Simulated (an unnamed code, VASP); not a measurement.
# CsSbSe3 (perovskite type (invented)): VASP beside the unnamed code, part 2 of 2

Aim: how closely do two programs agree when they are given the same cell, functional and k mesh? The cell is generated by rule, not measured, and may not be a known phase. The cell is taken from a series of runs on this material, whose earlier steps may have relaxed, scaled, displaced or heated it; both programs get it as it stands.

VASP 6.6.1 and the unnamed code.

So far: Set-up; the unnamed code: relaxation of cell and atoms, LDA; VASP: relaxation of cell and atoms, LDA.

## 3. VASP: relaxation of cell and atoms, LDA (continued)

Level of this step: VASP Kohn-Sham DFT of a periodic cell, LDA, VASP PAW LDA potentials, recommended; plane waves and PAW (Cs_sv, Sb, Se); invented cell (VASP).

Numbers of over 12 decimals in the logs are rounded to 6 here.

From OUTCAR (step 3):

```text
 ion  position               nearest neighbor table
   1  0.000  0.000  0.000-
   2  0.500  0.500  0.500-   3 2.83   4 2.83   5 2.83   3 2.83   4 2.83   5 2.83
   3  0.500  0.500  0.000-   2 2.83   2 2.83
   4  0.500  0.000  0.500-   2 2.83   2 2.83
   5  0.000  0.500  0.500-   2 2.83   2 2.83

----------------------------------------------------------------------------------------

  volume of cell :     181.3215

  direct lattice vectors                    reciprocal lattice vectors
     5.660000000  0.000000000  0.000000000     0.176678445  0.000000000  0.000000000
     0.000000000  5.660000000  0.000000000     0.000000000  0.176678445  0.000000000
     0.000000000  0.000000000  5.660000000     0.000000000  0.000000000  0.176678445

 Following reciprocal coordinates:
            Coordinates               Weight
  0.000000  0.000000  0.000000      1.000000
  0.166667  0.000000  0.000000      6.000000
  0.333333  0.000000  0.000000      6.000000
  0.500000  0.000000  0.000000      3.000000
  0.166667  0.166667  0.000000     12.000000
  0.333333  0.166667  0.000000     24.000000
  0.500000  0.166667  0.000000     12.000000
  0.333333  0.333333  0.000000     12.000000
  0.500000  0.333333  0.000000     12.000000
  0.500000  0.500000  0.000000      3.000000
  0.166667  0.166667  0.166667      8.000000
  0.333333  0.166667  0.166667     24.000000
  0.500000  0.166667  0.166667     12.000000
  0.333333  0.333333  0.166667     24.000000
  0.500000  0.333333  0.166667     24.000000
  0.500000  0.500000  0.166667      6.000000
  0.333333  0.333333  0.333333      8.000000
  0.500000  0.333333  0.333333     12.000000
  0.500000  0.500000  0.333333      6.000000
  0.500000  0.500000  0.500000      1.000000
[...]
1     -17.5206      2.00000
      2     -10.9433      2.00000
      3      -9.0942      2.00000
      4      -9.0942      2.00000
      5      -5.3035      2.00000
      6      -4.4827      2.00000
      7      -4.4827      2.00000
      8      -4.3908      2.00000
      9      -1.8762      2.00000
     10      -1.8762      2.00000
     11      -0.9720      2.00000
     12       1.3742      2.00000
     13       1.3742      2.00000
     14       1.5385      2.00000
     15       2.1747      2.00000
     16       2.3115      1.99984
     17       2.3115      1.99984
     18       7.4515      0.00000
     19       7.4515      0.00000
     20       7.7850      0.00000

 k-point    12 :       0.3333    0.1667    0.1667
  band No.  band energies     occupation
      1     -17.5173      2.00000
      2     -10.7370      2.00000
      3      -9.3777      2.00000
      4      -9.0819      2.00000
      5      -5.8394      2.00000
      6      -4.4819      2.00000
      7      -4.4452      2.00000
      8      -4.3544      2.00000
      9      -1.8369      2.00000
     10      -1.4722      2.00000
     11      -0.0091      2.00000
     12       1.0394      2.00000
     13       1.1763      2.00000
     14       1.6229      2.00000
     15       2.1625      2.00000
     16       2.2750      1.99998
     17       2.3977      1.98920
     18       6.1287      0.00000
     19       7.9030      0.00000
     20       7.9605      0.00000

 k-point    13 :       0.5000    0.1667    0.1667
  band No.  band energies     occupation
      1     -17.5157      2.00000
      2     -10.5915      2.00000
      3      -9.5647      2.00000
      4      -9.0756      2.00000
      5      -6.0344      2.00000
      6      -4.4817      2.00000
      7      -4.3947      2.00000
      8      -4.3685      2.00000
      9      -1.8166      2.00000
     10      -1.4047      2.00000
     11       0.2991      2.00000
     12       0.9187      2.00000
     13       1.4310      2.00000
     14       1.6962      2.00000
     15       2.1092      2.00000
     16       2.2519      2.00000
     17       2.9185      0.00000
     18       4.4957      0.00000
     19       8.0080      0.00000
     20       8.0465      0.00000

 k-point    14 :       0.3333    0.3333    0.1667
  band No.  band energies     occupation
      1     -17.5144      2.00000
      2     -10.4993      2.00000
      3      -9.4237      2.00000
      4      -9.2729      2.00000
      5      -6.3958      2.00000
      6      -4.4891      2.00000
      7      -4.4869      2.00000
      8      -4.3737      2.00000
      9      -1.6163      2.00000
     10      -0.3020      2.00000
     11       0.0700      2.00000
     12       0.7723      2.00000
     13       1.0765      2.00000
     14       1.6090      2.00000
     15       2.2478      2.00000
     16       2.4601      1.90456
     17       2.6631      0.22860
     18       5.7289      0.00000
     19       6.2801      0.00000
     20       7.8326      0.00000

------------------------ aborting loop because EDIFF is reached ----------------------------------------

  FORCE on cell =-STRESS in cart. coord.  units (eV):
  Direction    XX          YY          ZZ          XY          YZ          ZX
  --------------------------------------------------------------------------------------
  augment   -44.14896   -44.14896   -44.14896    -0.00000     0.00000     0.00000
  -------------------------------------------------------------------------------------
  Total       -0.0165220     -0.0165220     -0.0165220      0.0000000     -0.0000000      0.0000000
  in kB       -0.1744352     -0.1744352     -0.1744352      0.0000000     -0.0000000      0.0000000
  external PRESSURE =      -0.1744352 kB  Pullay stress =       0.0000000 kB

 VOLUME and BASIS-vectors are now :
 -----------------------------------------------------------------------------
  energy-cutoff  :      600.00
  volume of cell :      151.75
      direct lattice vectors                 reciprocal lattice vectors
     5.333920455  0.000000000  0.000000000     0.187479361  0.000000000 -0.000000000
     0.000000000  5.333920455  0.000000000    -0.000000000  0.187479361  0.000000000
     0.000000000 -0.000000000  5.333920455    -0.000000000  0.000000000  0.187479361

 POSITION                                       TOTAL-FORCE (eV/Angst)
 -----------------------------------------------------------------------------------
      0.00000      0.00000      0.00000        -0.000000      0.000000      0.000000
      2.66696      2.66696      2.66696        -0.000000      0.000000      0.000000
      2.66696      2.66696      0.00000        -0.000000      0.000000      0.000000
      2.66696     -0.00000      2.66696         0.000000     -0.000000      0.000000
      0.00000      2.66696      2.66696         0.000000     -0.000000      0.000000
 -----------------------------------------------------------------------------------
    total drift:                                0.000000      0.000000     -0.000000

  FREE ENERGIE OF THE ION-ELECTRON SYSTEM (eV)
  ---------------------------------------------------
  free  energy   TOTEN  =       -19.9422510873 eV

  energy  without entropy=      -19.9247206485  energy(sigma->0) =      -19.93348587

 reached required accuracy - stopping structural energy minimisation

[... 6 further parts left out ...]
```

## 4. Differences

Known differences besides the potentials themselves: the two LDA forms differ slightly; the data sets hold 72 valence electrons in the unnamed code (on its default PAW (the set named soft_2) files) and 32 in VASP; the cutoff is 420 eV in the unnamed code and 600 eV in VASP; VASP's log shows a relativistic correction to its local exchange, the unnamed code's none; the unnamed code adds a Pulay correction to the stress that steers its cell, VASP none. Total energies have different zeros and are not compared.

Compared:

| quantity | unnamed code | VASP | difference |
| --- | --- | --- | --- |
| volume (Å³) | 151.23 | 151.75 | -0.34 % |
| edge a after relaxation, in the typed setting (Å) | 5.328 | 5.334 | -0.11 % |

## 5. Outcome

| Item | Value |
| --- | --- |
| difference in volume (relaxation of cell and atoms, LDA) | -0.34 % |

The difference in volume is -0.34 % (relaxation of cell and atoms, LDA), within the 1.2 % picked in this series as the mark of a large difference, as far as the stopping tolerances let one tell. The data sets hold unlike numbers of valence electrons (72 in the unnamed code and 32 in VASP), so part of the differences may come from the potentials. Such differences can come from data sets, numerical settings and the points named under the comparisons, not from the functional's error against experiment.

Measured cost of the runs behind these results (cell relaxation, LDA, CsSbSe3, 5 atoms, k-mesh 6×6×6), on shared hosts:

| program | cutoff | hardware | wall time |
| --- | --- | --- | --- |
| VASP | 600 eV | 1 MPI rank of an x86-64 processor (model not recorded) | not given |
| unnamed code | 420 eV | 4 threads of Arm Neoverse V2 | 17 s |

[Lines on the potential files, build, host, timing and source positions are cut from VASP's logs without a mark.]

[Logs are printed without paths, hosts, clocks, repeated set-up lines and the standing remarks that a program may print on its own settings, such as how far it seeks lower states.]

[Hosts, paths, dates, database ids (printed as entryN), source tags and the programs' standing remarks are cut or masked in the printed files.]

[VASP runs that did not converge can be left out without a line of their own.]
